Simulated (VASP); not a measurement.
# BPt2 (Fd-3m) in VASP: a series of runs

Runs on BPt2. Level: r2SCAN. Tasks: single point, relaxation of cell and atoms.

Program: VASP 6.6.1. These are calculated values, not measurements. Logs are shortened: lines on timing, memory, paths and dates and some standing lists are left out, and cuts for length are marked.

## Step 1: The cell of the first run

Symmetry: Fd-3m, No. 227, cubic system. Conventional cell: a = 7.317 Å, b = 7.317 Å, c = 7.317 Å, α = 90.00°, β = 90.00°, γ = 90.00°. Within 4.0 Å of B (site symmetry -43m) lie 12 Pt at 3.03 Å and 4 B at 3.17 Å. Pt (site symmetry -3m) has 6 Pt at 2.59 Å and 6 B at 3.03 Å within 3.4 Å.

## Step 2: Single point, r2SCAN

POSCAR reads:

```
BPt2
1.0
    0.0000000000      3.6586188557      3.6586188557
    3.6586188557      0.0000000000      3.6586188557
    3.6586188557      3.6586188557      0.0000000000
B Pt
2 4
Direct
    0.0000000000      0.0000000000      0.0000000000
    0.2500000000      0.2500000000      0.2500000000
    0.6250000000      0.6250000000      0.6250000000
    0.1250000000      0.6250000000      0.6250000000
    0.6250000000      0.6250000000      0.1250000000
    0.6250000000      0.1250000000      0.6250000000
```

INCAR.step1 reads:

```
SYSTEM = BPt2
PREC     = Accurate       ! precision mode
ENCUT    = 520            ! plane-wave cutoff, eV
ISMEAR   = 0              ! smearing method
SIGMA    = 0.1            ! smearing width, eV
LREAL    = .False.        ! projectors in reciprocal space
LASPH    = .True.         ! aspherical terms in the spheres
NELM     = 100            ! most SCF steps
NBANDS   = 32             ! bands
GGA      = PE             ! functional
ALGO     = Normal         ! electronic algorithm
EDIFF    = 1E-4           ! SCF threshold, eV
LWAVE    = .True.         ! write WAVECAR
LCHARG   = .False.        ! write CHGCAR
```

INCAR.step2 reads:

```
SYSTEM = BPt2
PREC     = Accurate       ! precision mode
ENCUT    = 520            ! plane-wave cutoff, eV
EDIFF    = 1E-6           ! SCF threshold, eV
ISMEAR   = 0              ! smearing method
SIGMA    = 0.1            ! smearing width, eV
LREAL    = .False.        ! projectors in reciprocal space
LASPH    = .True.         ! aspherical terms in the spheres
NELM     = 100            ! most SCF steps
ALGO     = Normal         ! electronic algorithm
ISIF     = 2              ! what is computed and relaxed
LWAVE    = .False.        ! write WAVECAR
LCHARG   = .False.        ! write CHGCAR
METAGGA  = R2SCAN         ! meta-GGA
LMIXTAU  = .True.       
NBANDS   = 32             ! bands
ISTART   = 1
```

KPOINTS reads:

```
regular mesh
0
Gamma
  4 4 4
  0 0 0
```

Potentials or basis: VASP PAW PBE potentials, release 64 (B, Pt).

Launch:

```
$ cat potpaw_PBE.64/B/POTCAR potpaw_PBE.64/Pt/POTCAR > POTCAR
$ cp INCAR.step1 INCAR
$ mpirun -np 1 vasp_std > vasp.out
$ cp INCAR.step2 INCAR
$ mpirun -np 1 vasp_std > vasp.out
```

OUTCAR:

```text
SYSTEM = BPt2
   PREC = Accurate
   ENCUT = 520
   EDIFF = 1E-6
   ISMEAR = 0
   LREAL = .False.
   LASPH = .True.
   NELM = 100
   ISIF = 2
   METAGGA = R2SCAN
   ISTART = 1

 ion  position               nearest neighbor table
   1  0.000  0.000  0.000-
   2  0.250  0.250  0.250-
   3  0.625  0.625  0.625-   4 2.59   5 2.59   6 2.59   5 2.59   6 2.59   4 2.59
   4  0.125  0.625  0.625-   3 2.59   5 2.59   6 2.59   3 2.59   5 2.59   6 2.59
   5  0.625  0.625  0.125-   3 2.59   3 2.59   4 2.59   6 2.59   6 2.59   4 2.59
   6  0.625  0.125  0.625-   3 2.59   5 2.59   3 2.59   4 2.59   5 2.59   4 2.59

  LATTYP: Found a face centered cubic cell.
 ALAT       =     7.3172377114

  Lattice vectors:

 A1 = (   0.0000000000,   3.6586188557,   3.6586188557)
 A2 = (   3.6586188557,   0.0000000000,   3.6586188557)
 A3 = (   3.6586188557,   3.6586188557,   0.0000000000)

Analysis of symmetry for initial positions (statically):
=====================================================================
 Subroutine PRICEL returns:
 Original cell was already a primitive cell.

 Routine SETGRP: Setting up the symmetry group for a
 face centered cubic supercell.

 Subroutine GETGRP returns: Found 48 space group operations
 (whereof 24 operations were pure point group operations)
 out of a pool of 48 trial point group operations.

The static configuration has the point symmetry T_d .
 The point group associated with its full space group is O_h .

Analysis of symmetry for dynamics (positions and initial velocities):
=====================================================================
 Subroutine PRICEL returns:
 Original cell was already a primitive cell.

 Routine SETGRP: Setting up the symmetry group for a
 face centered cubic supercell.

 Subroutine GETGRP returns: Found 48 space group operations
 (whereof 24 operations were pure point group operations)
 out of a pool of 48 trial point group operations.

The dynamic configuration has the point symmetry T_d .
 The point group associated with its full space group is O_h .

 Subroutine INISYM returns: Found 48 space group operations
 (whereof 24 operations are pure point group operations),
 and found     1 'primitive' translations

----------------------------------------------------------------------------------------

                                     Primitive cell

[... 82 lines left out ...]
   LREAL  =      F    real-space projection
   EDIFFG = 0.1E-04   stopping-criterion for IOM
   NSW    =      0    number of steps for IOM
   IBRION =     -1    ionic relax: 0-MD 1-quasi-New 2-CG
   NFREE  =      0    steps in history (QN), initial steepest desc. (CG)
   ISIF   =      2    stress and relaxation
   ISYM   =      2    0-nonsym 1-usesym 2-fastsym
   POTIM  = 0.5000    time-step for ionic-motion
   TEBEG  =    0.0;   TEEND  =   0.0 temperature during run
   PSTRESS=    0.0 pullay stress
   NELECT =      46.0000    total number of electrons
   NUPDOWN=      -1.0000    fix difference up-down
   EMIN   =  10.00;   EMAX   =-10.00  energy-range for DOS
   EFERMI =   0.00;   METHOD = LEGACY
   ISMEAR =     0;   SIGMA  =   0.10  broadening in eV -4-tet -1-fermi 0-gaus
   EFERMI_NEDOS =   21; number of points for ismear=-14 and -15
   IALGO  =     38    algorithm
   IMIX   =      4    mixing-type and parameters
     AMIX     =   0.40;   BMIX     =  1.00
     AMIX_MAG =   1.60;   BMIX_MAG =  1.00
  volume/ion in A,a.u.               =      16.32       110.16
  Fermi-wavevector in a.u.,A,eV,Ry     =   1.272527  2.404727 22.032247  1.619324
  Thomas-Fermi vector in A             =   2.405400
   LORBIT       =      0    0 simple, 1 ext, 2 COOP (PROOUT), +10 PAW based schemes
   METAGGA = R2SCAN    functional components
   LHFCALC =     F    Hartree Fock is set to
   AEXX    =    0.0000 exact exchange contribution
   IVDW    =     0    specifies the selected vdW correction
   LEPSILON=     F    determine dielectric tensor
   LRPA    =     F    only Hartree local field effects (RPA)
 non-spin polarized calculation
 Gauss-broadening in eV      SIGMA  =   0.10
  energy-cutoff  :      520.00
  volume of cell :       97.94
 maximum number of plane-waves:      2685
 NGX is ok and might be reduce to    40
   NGX = 19   NGY = 19   NGZ = 19

 number of electron      45.9999998 magnetization

 Free energy of the ion-electron system (eV)
  ---------------------------------------------------
  ext. energy  EPLUGINS =         0.00000000
  ---------------------------------------------------
  free energy    TOTEN  =      -211.71824375 eV

  energy without entropy =     -211.69344817  energy(sigma->0) =     -211.70584596

 E-fermi :   6.6679     XC(G=0): -12.4882

 val. band max:        6.6460432639   @ k =   0.0000   0.0000   0.0000
 cond. band min:       6.7188703122   @ k =   0.5000   0.2500   0.0000
 fundamental gap:      0.0728270483
 Fermi energy:         6.6679360333

 k-point     1 :       0.0000    0.0000    0.0000
  band No.  band energies     occupation
      1      -3.4536      2.00000
      2      -1.5963      2.00000
      3       0.3483      2.00000
      4       0.3483      2.00000
      5       0.3483      2.00000
      6       1.6875      2.00000
[... 269 lines left out ...]
     31      12.5408      0.00000
     32      12.5408      0.00000

------------------------ aborting loop because EDIFF is reached ----------------------------------------

  FORCE on cell =-STRESS in cart. coord.  units (eV):
  Direction    XX          YY          ZZ          XY          YZ          ZX
  --------------------------------------------------------------------------------------
  -------------------------------------------------------------------------------------
  Total        0.1253546      0.1253546      0.1253546     -0.0000000      0.0000000      0.0000000
  in kB        2.0505447      2.0505447      2.0505447     -0.0000000      0.0000000      0.0000000
  external PRESSURE =       2.0505447 kB  Pullay stress =       0.0000000 kB

 VOLUME and BASIS-vectors are now :
 -----------------------------------------------------------------------------
  energy-cutoff  :      520.00
  volume of cell :       97.94
      direct lattice vectors                 reciprocal lattice vectors
     0.000000000  3.658618856  3.658618856    -0.136663593  0.136663593  0.136663593
     3.658618856  0.000000000  3.658618856     0.136663593 -0.136663593  0.136663593
     3.658618856  3.658618856  0.000000000     0.136663593  0.136663593 -0.136663593

 POSITION                                       TOTAL-FORCE (eV/Angst)
 -----------------------------------------------------------------------------------
      0.00000      0.00000      0.00000         0.000000     -0.000000      0.000000
      1.82931      1.82931      1.82931        -0.000000      0.000000     -0.000000
      4.57327      4.57327      4.57327         0.000000      0.000000     -0.000000
      4.57327      2.74396      2.74396         0.000000      0.000000     -0.000000
      2.74396      2.74396      4.57327         0.000000      0.000000     -0.000000
      2.74396      4.57327      2.74396         0.000000      0.000000     -0.000000
 -----------------------------------------------------------------------------------
    total drift:                                0.000000      0.000000      0.000000

  FREE ENERGIE OF THE ION-ELECTRON SYSTEM (eV)
  ---------------------------------------------------
  free  energy   TOTEN  =      -211.7182437501 eV

  energy  without entropy=     -211.6934481695  energy(sigma->0) =     -211.70584596
```

OUTCAR.step1:

```text
SYSTEM = BPt2
   PREC = Accurate
   ENCUT = 520
   ISMEAR = 0
   LREAL = .False.
   LASPH = .True.
   NELM = 100
[... 499 lines left out ...]
      4.57327      2.74396      2.74396        -0.000000      0.000000     -0.000000
      2.74396      2.74396      4.57327        -0.000000      0.000000     -0.000000
      2.74396      4.57327      2.74396        -0.000000      0.000000     -0.000000
 -----------------------------------------------------------------------------------
    total drift:                                0.000000      0.000000      0.000000

  FREE ENERGIE OF THE ION-ELECTRON SYSTEM (eV)
  ---------------------------------------------------
  free  energy   TOTEN  =       -29.0831420463 eV

  energy  without entropy=      -29.0583189435  energy(sigma->0) =      -29.07073049
```

It took 62 s on 1 thread of AMD EPYC 9R45 (Zen 5), shared host; peak memory 0.23 GiB.

Results:

| Quantity | Value |
| --- | --- |
| Free energy | -211.7182 eV |
| Pressure | 0.2 GPa |
| Band gap on the k mesh | zero (bands 23 and 24 overlap by 1.54 eV) |

Caveat: the k points lie up to 0.37 Å⁻¹ apart, too coarse for converged energies and pressures of a metal; the PAW data sets were made with another functional, which shifts forces and pressure a little; spin-orbit coupling is left out, which moves the levels of the heavy elements.

## Step 3: Single point, r2SCAN

This run uses another cell than the first one, of 12.89 Å³/atom.

Changes to POSCAR since step 2:

```diff
@@ -2,5 +2,5 @@
 1.0
-    0.0000000000      3.6586188557      3.6586188557
-    3.6586188557      0.0000000000      3.6586188557
-    3.6586188557      3.6586188557      0.0000000000
+    0.0000000000      3.3814352090      3.3814352090
+    3.3814352090      0.0000000000      3.3814352090
+    3.3814352090      3.3814352090      0.0000000000
 B Pt
```

INCAR.step1 reads:

```
SYSTEM = BPt2
  ALGO = Normal
  EDIFF = 1E-4
  ENCUT = 520
  GGA = PE
  ISMEAR = 0
  LASPH = .True.
  LCHARG = .False.
  LREAL = .False.
  LWAVE = .True.
  NBANDS = 32
  NELM = 100
  PREC = Accurate
  SIGMA = 0.1
```

INCAR.step2 reads:

```
SYSTEM = BPt2
  ALGO = Normal
  EDIFF = 1E-6
  ENCUT = 520
  ISIF = 2
  ISMEAR = 0
  ISTART = 1
  LASPH = .True.
  LCHARG = .False.
  LMIXTAU = .True.
  LREAL = .False.
  LWAVE = .False.
  METAGGA = R2SCAN
  NBANDS = 32
  NELM = 100
  PREC = Accurate
  SIGMA = 0.1
```

KPOINTS reads:

```
k-points
0
Gamma
  6 6 6
  0 0 0
```

Potentials or basis: VASP PAW PBE potentials, release 64 (B, Pt).

Launch:

```
$ cat potpaw_PBE.64/B/POTCAR potpaw_PBE.64/Pt/POTCAR > POTCAR
$ cp INCAR.step1 INCAR
$ mpirun -np 1 vasp_std > vasp.out
$ cp INCAR.step2 INCAR
$ mpirun -np 1 vasp_std > vasp.out
```

It took 84 s on 1 thread of AMD EPYC 9R45 (Zen 5), shared host; peak memory 0.19 GiB.

The run converged. Its results:

* Free energy: -208.2377 eV
* Pressure: 72.4 GPa
* Band gap on the k mesh: zero (bands 23 and 24 overlap by 2.47 eV)

Levels at points of the mesh, in eV from the Fermi level:
```
           k point  band 20  band 21  band 22  band 23  band 24  band 25  band 26  band 27
(0.00, 0.00, 0.00)    -1.10    -1.09    -1.09     0.95     2.45     2.45     2.45     2.60
(0.50, 0.00, 0.00)    -1.37    -1.36    -1.36     0.18     0.18     0.41     1.98     2.45
(0.50, 0.50, 0.00)    -1.83    -1.38    -1.38    -1.28    -1.28     1.55     1.55     3.63
```

Caveat: the cell stands under pressure; the PAW data sets were made with another functional, which shifts forces and pressure a little; spin-orbit coupling is left out, which moves the levels of the heavy elements.

## Step 4: Relaxation of cell and atoms, r2SCAN

This run uses another cell than the first one, of 12.89 Å³/atom.

POSCAR is that of step 3.

INCAR.step1 reads:

```
ALGO     = Normal         # electronic algorithm
EDIFF    = 1E-4           # SCF threshold, eV
ENCUT    = 600            # plane-wave cutoff, eV
GGA      = PE             # functional
ISMEAR   = 0              # smearing method
LASPH    = T              # aspherical terms in the spheres
LCHARG   = F              # write CHGCAR
LREAL    = F              # projectors in reciprocal space
LWAVE    = T              # write WAVECAR
NELM     = 80             # most SCF steps
PREC     = Accurate       # precision mode
SIGMA    = 0.1            # smearing width, eV
```

INCAR.step2 reads:

```
ALGO     = Normal         # electronic algorithm
EDIFF    = 1E-7           # SCF threshold, eV
EDIFFG   = -0.04          # ionic threshold
ENCUT    = 600            # plane-wave cutoff, eV
IBRION   = 2              # ionic algorithm
ISIF     = 3              # what is computed and relaxed
ISMEAR   = 0              # smearing method
ISTART   = 1            
LASPH    = T              # aspherical terms in the spheres
LCHARG   = F              # write CHGCAR
LMIXTAU  = T            
LREAL    = F              # projectors in reciprocal space
LWAVE    = F              # write WAVECAR
METAGGA  = R2SCAN         # meta-GGA
NELM     = 80             # most SCF steps
NSW      = 90             # ionic steps
PREC     = Accurate       # precision mode
SIGMA    = 0.1            # smearing width, eV
```

KPOINTS reads:

```
k-points
0
Gamma
  4 4 4
```

Launch:

```
$ cat potpaw_PBE.64/B/POTCAR potpaw_PBE.64/Pt/POTCAR > POTCAR
$ cp INCAR.step1 INCAR
$ mpirun -np 1 vasp_std > vasp.out
$ cp INCAR.step2 INCAR
$ mpirun -np 1 vasp_std > vasp.out
```

Wall time 6.4 min (1 thread of AMD EPYC 9R45 (Zen 5), shared host); peak memory 0.24 GiB.

The run converged. Its results:

| Quantity | Value |
| --- | --- |
| Free energy | -211.7085 eV |
| Relaxed volume | 16.33 Å³/atom |
| Relaxed cell | a = 5.175 Å, b = 5.175 Å, c = 5.175 Å, α = 60.00°, β = 60.00°, γ = 60.00° |
| Space group after relaxing (to 0.1 Å) | Fd-3m (No. 227) |
| Pressure after relaxing | 0.1 GPa |
| Band gap on the k mesh | zero (bands 23 and 24 overlap by 1.54 eV) |

Final structure:
```xyz
6
Lattice="0.0000 3.6592 3.6592 3.6592 0.0000 3.6592 3.6592 3.6592 0.0000" Properties=species:S:1:pos:R:3 pbc="T T T"
B     0.0000    0.0000    0.0000
B     1.8296    1.8296    1.8296
Pt    4.5739    4.5739    4.5739
Pt    4.5739    2.7444    2.7444
Pt    2.7444    2.7444    4.5739
Pt    2.7444    4.5739    2.7444
```

Levels at points of the mesh, in eV from the Fermi level:
| k point | band 20 | band 21 | band 22 | band 23 | band 24 | band 25 | band 26 | band 27 |
| --- | --- | --- | --- | --- | --- | --- | --- | --- |
| (0.00, 0.00, 0.00) | -0.02 | -0.02 | -0.02 | 0.14 | 1.77 | 1.77 | 1.77 | 2.14 |
| (0.50, 0.00, 0.00) | -1.03 | -0.80 | -0.80 | 0.20 | 0.71 | 0.71 | 1.77 | 2.19 |
| (0.50, 0.50, 0.00) | -1.10 | -1.06 | -1.06 | -0.81 | -0.81 | 1.50 | 1.50 | 3.36 |

Caveat: the k points lie up to 0.37 Å⁻¹ apart in the final cell, too coarse for converged energies and pressures of a metal; the volume moved by over 15 % at a fixed basis, so the end points are rough; the PAW data sets were made with another functional, which shifts forces and pressure a little; spin-orbit coupling is left out, which moves the levels of the heavy elements.

## Step 5: Single point, r2SCAN

POSCAR reads:

```
BPt2
1.0
    0.0000000000      3.6566781318      3.6566781318
    3.6566781318      0.0000000000      3.6566781318
    3.6566781318      3.6566781318      0.0000000000
B Pt
2 4
Direct
    0.5000000000      0.5000000000      0.5000000000
    0.7500000000      0.7500000000      0.7500000000
    0.1250000000      0.1250000000      0.1250000000
    0.6250000000      0.1250000000      0.1250000000
    0.1250000000      0.1250000000      0.6250000000
    0.1250000000      0.6250000000      0.1250000000
```

INCAR.step1 reads:

```
SYSTEM = BPt2
ALGO     = Normal         ! electronic algorithm
EDIFF    = 1E-4           ! SCF threshold, eV
ENCUT    = 520            ! plane-wave cutoff, eV
GGA      = PE             ! functional
ISMEAR   = 0              ! smearing method
LASPH    = .True.         ! aspherical terms in the spheres
LCHARG   = .False.        ! write CHGCAR
LREAL    = .False.        ! projectors in reciprocal space
LWAVE    = .True.         ! write WAVECAR
NBANDS   = 32             ! bands
NELM     = 100            ! most SCF steps
PREC     = Accurate       ! precision mode
SIGMA    = 0.1            ! smearing width, eV
```

INCAR.step2 reads:

```
SYSTEM = BPt2
ALGO     = Normal         ! electronic algorithm
EDIFF    = 1E-7           ! SCF threshold, eV
ENCUT    = 520            ! plane-wave cutoff, eV
ISIF     = 2              ! what is computed and relaxed
ISMEAR   = 0              ! smearing method
ISTART   = 1            
LASPH    = .True.         ! aspherical terms in the spheres
LCHARG   = .False.        ! write CHGCAR
LMIXTAU  = .True.       
LREAL    = .False.        ! projectors in reciprocal space
LWAVE    = .False.        ! write WAVECAR
METAGGA  = R2SCAN         ! meta-GGA
NBANDS   = 32             ! bands
NELM     = 100            ! most SCF steps
PREC     = Accurate       ! precision mode
SIGMA    = 0.1            ! smearing width, eV
```

KPOINTS reads:

```
k-points
0
Gamma
  10 10 10
  0 0 0
```

Launch:

```
$ cat potpaw_PBE.64/B/POTCAR potpaw_PBE.64/Pt/POTCAR > POTCAR
$ cp INCAR.step1 INCAR
$ mpirun -np 1 vasp_std > vasp.out
$ cp INCAR.step2 INCAR
$ mpirun -np 1 vasp_std > vasp.out
```

Run time: 6.5 min. Hardware: 1 thread of AMD EPYC 9R45 (Zen 5), shared host; peak memory 0.29 GiB.

Results (log left out):

```yaml
Free_energy: -211.9267 eV
Pressure: 0.4 GPa
Band_gap_on_the_k_mesh: zero (bands 23 and 24 overlap by 2.19 eV)
```

Levels at points of the mesh, in eV from the Fermi level:
```tsv
k point	band 21	band 22	band 23	band 24	band 25	band 26
(0.00, 0.00, 0.00)	-0.15	-0.15	0.01	1.64	1.64	1.64
(0.50, 0.00, 0.00)	-0.94	-0.94	0.07	0.57	0.57	1.64
(0.50, 0.50, 0.00)	-1.20	-1.20	-0.95	-0.95	1.38	1.38
```

Caveat: the PAW data sets were made with another functional, which shifts forces and pressure a little; spin-orbit coupling is left out, which moves the levels of the heavy elements.

## Step 6: The runs side by side

```csv
task,cell,k mesh,cutoff (eV),gap on the mesh (eV),pressure (GPa)
single point,"a = 5.174 Å, angles 60.0°, 6 atoms",4 × 4 × 4,520,none,0.2
single point,"a = 4.782 Å, angles 60.0°, 6 atoms",6 × 6 × 6,520,none,72.4
relaxation of cell and atoms,"relaxed from a = 4.782 Å, angles 60.0°, 6 atoms",4 × 4 × 4,600,none,0.1
single point,"a = 5.171 Å, angles 60.0°, 6 atoms",10 × 10 × 10,520,none,0.4
```

Alike in all rows: level r2SCAN; potentials or basis VASP PAW PBE potentials, release 64 (B, Pt); no spin polarisation; smearing gaussian 0.1 eV.

Caveats: some runs use coarse meshes; the PAW data sets were made with another functional, which shifts forces and pressure a little; spin-orbit coupling is left out, which moves the levels of the heavy elements; the cell stands under pressure (at least some runs); the volume moved by over 15 % at a fixed basis, so the end points are rough (at least some runs).

Total energies depend on the potentials used, so only differences within one code and one set of settings carry meaning.

The gap in the log of VASP goes by the Fermi energy; the results here count the filled bands.